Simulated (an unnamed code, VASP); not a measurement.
# Al2HN2F3 (F-AlN-F chair under F-AlN-H chair, AA): VASP beside the unnamed code

Wanted: the spread between two codes on one cell, functional and k mesh. The cell is taken from a series of runs on this material, whose earlier steps may have relaxed or scaled it; both programs get it as it stands.

Calculated with the unnamed code; plane waves, with VASP 6.6.1 beside it; single point at PBE with D3(BJ).

### Step 1. The starting structure

The cell holds 8 atoms: 3 F, 2 N, 2 Al and 1 H. Cell: a = 3.168 Å, b = 3.168 Å, c = 50.240 Å, α = 90.0°, β = 90.0°, γ = 120.0°. Vacuum lies along c.

### Step 2. The unnamed code: relaxation, PBE with D3(BJ)

The unnamed code runs on its default PAW (the set named soft_2) files.

This run makes the geometry at which the two programs are then compared.

The input, input.yaml:

```yaml
crystal:
  lattice:
    - [3.168, 0.0, 0.0]
    - [-1.584, 2.7435684792, 0.0]
    - [0.0, 0.0, 50.2399999973]
  atoms:
    - { symbol: F, position: [0.6666666667, 0.3333333333, 0.4040605096] }
    - { symbol: "N", position: [0.6666666667, 0.3333333333, 0.4295382165] }
    - { symbol: Al, position: [0.3333333333, 0.6666666667, 0.4422770701] }
    - { symbol: F, position: [0.3333333333, 0.6666666667, 0.4777070064] }
    - { symbol: H, position: [0.6666666667, 0.3333333333, 0.5274681529] }
    - { symbol: "N", position: [0.6666666667, 0.3333333333, 0.5477707007] }
    - { symbol: Al, position: [0.3333333333, 0.6666666667, 0.5605095541] }
    - { symbol: F, position: [0.3333333333, 0.6666666667, 0.5959394904] }
  periodic: [true, true, false]
kpoints:
  mp_grid: { grid: [12, 12, 1] }
hamiltonian:
  xc: pbe
  dispersion: d3bj
scf:
  occupations: { method: fermi_dirac, width: 0.05 }
  convergence: { dr2_threshold: 1.0e-09 }
relax:
  f_tol: 0.004
  max_steps: 90
  cell: {}
output:
  write_potential: true
  write_density: true
  volumetric_format: npy
```

Started as:

```sh
> dft run input.yaml --threads 2 --pin off --max-ram 3072MiB --backend cpu --events-out ev --progress --plain --runs-dir out
```

Numbers of over 12 decimals in the logs are rounded to 6 here.

The program printed:

```text
Warning: relax.cell: scf.convergence.dr2_threshold = 1e-9 eV is looser than the 2.07399173e-10 eV advised for a relaxation that steers and ends on the stress (1e-10 eV for each atom of the cell: 8, times the square of relax.cell.stress_2d_tol = 0.05 N/m over 19.6 Å (the atoms' height at the walk's start and 5 Å past either face), 2.546e-2 GPa, over a crystal's default 0.05). What an SCF threshold leaves in a stress goes as its square root, and in the free energy as the threshold itself, and one threshold admits the most on a small cell: [figures from the program's tests cut] Set scf.convergence.dr2_threshold to 2.07399173e-10 eV or tighter. [rest of the remark cut]
Engine: dft, x86_64-unknown-linux-gnu
Pseudopotentials: kind: paw
Pseudopotential: F, paw, valence charge 7, recommended cutoff 420 eV (normal), F.paw
Pseudopotential: N, paw, valence charge 5, recommended cutoff 420 eV (normal), N.paw
Pseudopotential: Al, paw, valence charge 3, recommended cutoff 420 eV (normal), Al.paw
Pseudopotential: H, paw, valence charge 1, recommended cutoff 420 eV (normal), H.paw
Functional definition: PBE
  parameter kappa = 0.804
  parameter beta = 0.066725
  exchange = pbe_x(kappa = kappa, mu = beta*pi^2/3)
  correlation = pbe_c(beta = beta)
Crystal: 8 atoms, lattice volume = 436.667 Å³
Basis set: ecut = 420 eV, 8471 PW (Γ), exchange–correlation on 48×48×720 points (8 copies of the dense FFT grid, shifted against one another)
Bands: 27, of which v1, the nominal top of the filled ones, is band 19 counted from 1 (18 counted from 0)
Symmetry: 6 space group operations
Space group: P3m1 (ITA 156), of the structure as read, at distance tolerance 7.6e-5 Å
k-points: 19 of 144 (time reversal used)
Non-local potential: F, projectors of the file, l = 0: 2, l = 1: 2, l = 2: 1
Non-local potential: N, projectors of the file, l = 0: 2, l = 1: 2, l = 2: 1
Non-local potential: Al, projectors of the file, l = 0: 2, l = 1: 2, l = 2: 1
Non-local potential: H, projectors of the file, l = 0: 2, l = 1: 1
PAW form: soft (Blöchl's): semilocal exchange-correlation on the pseudo side does not see the compensation charge
PAW one-centre angular grid: F, 110 points (default); XC on 64 Gauss nodes
PAW one-centre angular grid: N, 110 points (default); XC on 64 Gauss nodes
PAW one-centre angular grid: Al, 110 points (default); XC on 64 Gauss nodes
PAW one-centre angular grid: H, 110 points (default); XC on 64 Gauss nodes
Initial density: superposition of atomic densities (neutral atoms: chi_scale 0, normalization atom), corrected by the library's trained network
Initial wavefunctions: pseudopotential atomic-orbital guess
Functional: x = pbe(κ = 0.804, μ = 0.219515), c = pbe(β = 0.066725)
SCF iter   1: F=—  HF=-4287.528972 eV  |F-HF|=—  |Δ(HF+E_count)|=         —  Δρ=4.59e-3  dr2=6.36e-1  ethr=1.77e-3  ⟨swp⟩=13.8  Hψ=4284  notcnv=0  defer=17
preconditioner: auto → Resta (q_TF=auto, 1.816 Å⁻¹)  ε∞=1.7  [insulator: Δε(μ)=0.570 eV  Ē_g=12.159 eV  σ=0.050 eV  W_gap=0.99  n_scr=28 (ndim 8)  ℏωp=10.4 eV  f_vac=0.756  D(μ)=0.01/eV (n_scr^D=0)  ε∞_Penn≈1.7  vacuum switching on, ρ_ref=1.1e-2 e/Å³]
SCF iter   2: F=—  HF=-4289.408344 eV  |F-HF|=—  |Δ(HF+E_count)|=    1.88e0  Δρ=8.08e-2  dr2=3.26e2  ethr=1.67e-3  ⟨swp⟩=3.1  Hψ=1020  notcnv=0  defer=37  recentre
preconditioner: auto → LDOS  [metal: Δε(μ)=0.056 eV  Ē_g=11.234 eV  σ=0.050 eV  W_gap=0.26  n_scr=28 (ndim 8)  ℏωp=10.4 eV  f_vac=0.757  D(μ)=3.53/eV (n_scr^D=18)  β→1.0]
SCF iter   3: F=—  HF=-4287.515238 eV  |F-HF|=—  |Δ(HF+E_count)|=    1.89e0  Δρ=4.01e-3  dr2=6.04e-1  ethr=1.67e-3  ⟨swp⟩=3.1  Hψ=1111  notcnv=0  defer=15
SCF iter   4: F=—  HF=-4287.493798 eV  |F-HF|=—  |Δ(HF+E_count)|=   2.14e-2  Δρ=3.84e-3  dr2=5.52e-1  ethr=1.59e-3  ⟨swp⟩=1.2  Hψ=689  notcnv=0  defer=15
SCF iter   5: F=—  HF=-4287.462235 eV  |F-HF|=—  |Δ(HF+E_count)|=   3.16e-2  Δρ=3.24e-3  dr2=4.49e-1  ethr=1.45e-3  ⟨swp⟩=1.3  Hψ=648  notcnv=0  defer=21
SCF iter   6: F=—  HF=-4287.415863 eV  |F-HF|=—  |Δ(HF+E_count)|=   4.64e-2  Δρ=3.68e-3  dr2=5.75e-1  ethr=1.18e-3  ⟨swp⟩=3.4  Hψ=757  notcnv=0  defer=38
SCF iter   7: F=—  HF=-4287.443320 eV  |F-HF|=—  |Δ(HF+E_count)|=   2.75e-2  Δρ=6.73e-3  dr2=2.36e0  ethr=1.18e-3  ⟨swp⟩=2.5  Hψ=747  notcnv=0  defer=43  recentre
SCF iter   8: F=—  HF=-4287.416713 eV  |F-HF|=—  |Δ(HF+E_count)|=   2.66e-2  Δρ=2.50e-3  dr2=3.49e-1  ethr=1.18e-3  ⟨swp⟩=1.8  Hψ=511  notcnv=0  defer=43
[...]
SCF iter   2: F=—  HF=-4288.579791 eV  |F-HF|=—  |Δ(HF+E_count)|=   3.53e-4  Δρ=1.07e-5  dr2=4.53e-7  ethr=8.88e-10  ⟨swp⟩=4.5  Hψ=1714  notcnv=0  defer=2
SCF iter   3: F=—  HF=-4288.579791 eV  |F-HF|=—  |Δ(HF+E_count)|=   5.66e-8  Δρ=3.53e-6  dr2=5.12e-8  ethr=8.88e-10  ⟨swp⟩=2.1  Hψ=850  notcnv=0  defer=2
SCF iter   4: F=—  HF=-4288.579788 eV  |F-HF|=—  |Δ(HF+E_count)|=   2.26e-6  Δρ=2.39e-6  dr2=2.33e-8  ethr=1.35e-10  ⟨swp⟩=3.0  Hψ=966  notcnv=0  defer=2
SCF iter   5: F=—  HF=-4288.579790 eV  |F-HF|=—  |Δ(HF+E_count)|=   2.06e-6  Δρ=7.09e-7  dr2=1.88e-9  ethr=6.12e-11  ⟨swp⟩=2.2  Hψ=674  notcnv=0  defer=2
iter 6 met the thresholds in force, and the SCF goes on: an eigenvalue changes by 8.56 meV, over its tolerance of 1.12 meV (output.eigenvalues, Limitations)
SCF iter   6: F=-4288.579791 eV  HF=-4288.579790 eV  |F-HF|=2.01e-7  |Δ(HF+E_count)|=   4.21e-8  Δρ=1.94e-7  dr2=3.18e-10  ethr=2.63e-12  ⟨swp⟩=21.8  Hψ=4695  notcnv=0
iter 7 met the thresholds in force, and the SCF goes on: an eigenvalue changes by 9.46 meV, over its tolerance of 1.07 meV (output.eigenvalues, Limitations)
SCF iter   7: F=-4288.579791 eV  HF=-4288.579791 eV  |F-HF|=7.57e-8  |Δ(HF+E_count)|=   1.26e-7  Δρ=1.32e-7  dr2=1.01e-10  ethr=1.00e-12  ⟨swp⟩=11.5  Hψ=3590  notcnv=0
Mixer restart at iter 7: flushing history
SCF iter   8: F=-4288.579791 eV  HF=-4288.579791 eV  |F-HF|=7.13e-8  |Δ(HF+E_count)|=   7.74e-8  Δρ=1.46e-6  dr2=7.20e-8  ethr=1.00e-12  ⟨swp⟩=2.2  Hψ=836  notcnv=0  κ⁻¹=1.0e0(r=1)
SCF iter   9: F=-4288.579791 eV  HF=-4288.579791 eV  |F-HF|=1.97e-9  |Δ(HF+E_count)|=   1.69e-9  Δρ=2.94e-7  dr2=1.97e-9  ethr=1.00e-12  ⟨swp⟩=2.0  Hψ=709  notcnv=0  κ⁻¹=3.9e-3(r=2)
SCF iter  10: F=-4288.579791 eV  HF=-4288.579791 eV  |F-HF|=1.60e-10  |Δ(HF+E_count)|=  9.82e-11  Δρ=6.05e-8  dr2=3.72e-11  ethr=1.00e-12  ⟨swp⟩=11.1  Hψ=3936  notcnv=0
SCF 9 converged in 10 iterations: F = -4288.579791 eV  dr2 = 3.72e-11
relax step   9: F+E_penalty+E_count = -4288.57979060 eV  Δ(F+E_penalty+E_count) = -5.708e-4 eV  max|allowed force component| = 1.201e-3 eV/Å  Δτ_max = 0.0000 Å  P = -0.008 N/m  Ω = 437.201 Å³  fix = [c, alpha, beta]  reactions: c -0.000 N/m  stress off target by 8.16e-3 N/m on what of the cell is left free  SCF on the basis re-selected at this cell (its energy is not comparable with the rows above)  (10 SCF iters)
basis re-selected at this cell: Δ(F+E_penalty+E_count) = -5.708e-4 eV, ΔP = -0.009 N/m vs the last step (what re-selecting the basis moved, of the pressure what is left beyond the Pulay correction that the steps carried, after the strain that the cell walked since its last selection, with what the two solves' SCF thresholds leave and, on support functions, any second-order correction that the steps lacked; it is no m [...]
WARN: The output density's exchange-correlation potential varies sharply where the density is thin. Do not read a vacuum level from v_tot or v_xc, or from such a field of the output density. On a cell that repeats whose density bears no net charge and no dipole along the vacuum's axis use v_es (v_loc + v_h of the components); under efield.dipole_correction with no amplitude use v_es + v_field, which holds any externa [...]
SCF converged after 10 iterations
an eigenvalue changed by more than its tolerance at an iteration that met the thresholds in force, so the SCF went on 2 times, its first undamped step at iteration 7: the last check found none over its tolerance
Free energy (F): -4288.579791 eV
Harris-Foulkes:  -4288.579791 eV  (|F-HF|=1.60e-10)
Internal energy: -4288.564725 eV  (E = F + TS)
E sigma→0 (E₀):  -4288.572258 eV
Entropy (-TS):   -0.015066 eV (-1.883 meV/atom)
Fermi energy:    -8.164002 eV
--- Per-component energies (eV) ---
  E_band       = -635.072964
  E_kinetic    = 944.502418
  E_local      = -135836.721694  (includes V_loc(G=0)·N_el)
  E_nonlocal   = 332.748450
  E_hartree    = 67348.485649
  E_xc         = -447.943987
  E_vxc        = -528.678082  (∫ρ·V_xc dr)
  E_paw        = -1791.171226  (= ΣΔE_a)
  E_vpaw       = -243.899752  (= ΣTr[D̂ρ^β])
  E_aug_tail   = 0.005071  (compensation charges beyond the density's cutoff)
  E_ewald      = 65162.289612
  E_disp       = -0.759017  (pairwise vdW)
  E_smearing   = -0.015066  (= −TS)
  E_closure    = -0.000000  (closes the sum)
  Σ components = -4288.579791   (vs F -4288.579791, Δ=0.00e0)
--- Forces (eV/Å), atoms counted from 1 ---
  atom   1  F     -0.00000000     0.00000000    -0.00057789
  atom   2  N      0.00000000    -0.00000000     0.00028302
  atom   3  Al    -0.00000000     0.00000000     0.00121983
  atom   4  F     -0.00000000     0.00000000    -0.00068490
  atom   5  H     -0.00000000     0.00000000    -0.00042899
  atom   6  N      0.00000000    -0.00000000     0.00048659
  atom   7  Al    -0.00000000     0.00000000    -0.00024223
  atom   8  F      0.00000000    -0.00000000     0.00009523
  max |Σ_I F_I| component: 1.51e-4 eV/Å
--- 2D stress c σ (N/m, compression-positive) ---
       -0.008163      -0.000000       0.000000
       -0.000000      -0.008163      -0.000000
        0.000000      -0.000000      -0.000000
  P = ½ c Tr σ = -0.0082 N/m
--- Band table (eV; the first three rows and the last of 19) ---
  k-point 0: bands = [... 15 lower, -8.5471, -8.5471, -8.3339, -8.1875, -8.1875, -6.2280, -3.4222, -3.1850, ... 4 higher]
  k-point 1: bands = [... 15 lower, -8.7829, -8.6083, -8.3646, -8.2148, -8.2014, -5.9348, -3.2786, -2.9691, ... 4 higher]
  k-point 2: bands = [... 15 lower, -9.3891, -8.7667, -8.6158, -8.2414, -7.9483, -5.2400, -2.8682, -2.5867, ... 4 higher]
  k-point 18: bands = [... 15 lower, -11.2639, -9.6301, -9.0317, -8.9647, -6.8530, -3.1604, -1.4508, 0.0908, ... 4 higher]
  the weakly bound empty levels are not read free of the cell's end (no_gap_told)
--- Relaxed structure (8 steps of the walk, 8 accepted, 1 SCFs on fresh bases) ---
  F+E_penalty+E_count = -4288.57979060 eV   max|allowed force component| = 1.201e-3 eV/Å   (the final SCF, on the basis selected at the relaxed cell)
  cell:  # Å, volume = 437.2015 Å³
    - [3.169937, 0, 0]
    - [-1.584969, 2.745246, 0]
    - [0, 0, 50.2399999973]
  atoms:
    - { symbol: F, position: [0.666667, 0.333333, 0.410151] }
    - { symbol: N, position: [0.666667, 0.333333, 0.440122] }
    - { symbol: Al, position: [0.333333, 0.666667, 0.450712] }
    - { symbol: F, position: [0.333333, 0.666667, 0.483746] }
    - { symbol: H, position: [0.666667, 0.333333, 0.520349] }
    - { symbol: N, position: [0.666667, 0.333333, 0.540795] }
    - { symbol: Al, position: [0.333333, 0.666667, 0.553303] }
    - { symbol: F, position: [0.333333, 0.666667, 0.586093] }
```

Wall time 2 min (2 threads of AMD EPYC 7B13 (Zen 3), shared host); peak memory 0.74 GiB.

[end of part 1 of 2]

[Lines on the potential files, build, host, timing and source positions are cut from VASP's logs without a mark.]

[Logs are printed without paths, hosts, clocks, repeated set-up lines and the standing remarks that a program may print on its own settings, such as how far it seeks lower states.]

[Hosts, paths, dates, database ids (printed as entryN), source tags and the programs' standing remarks are cut or masked in the printed files.]
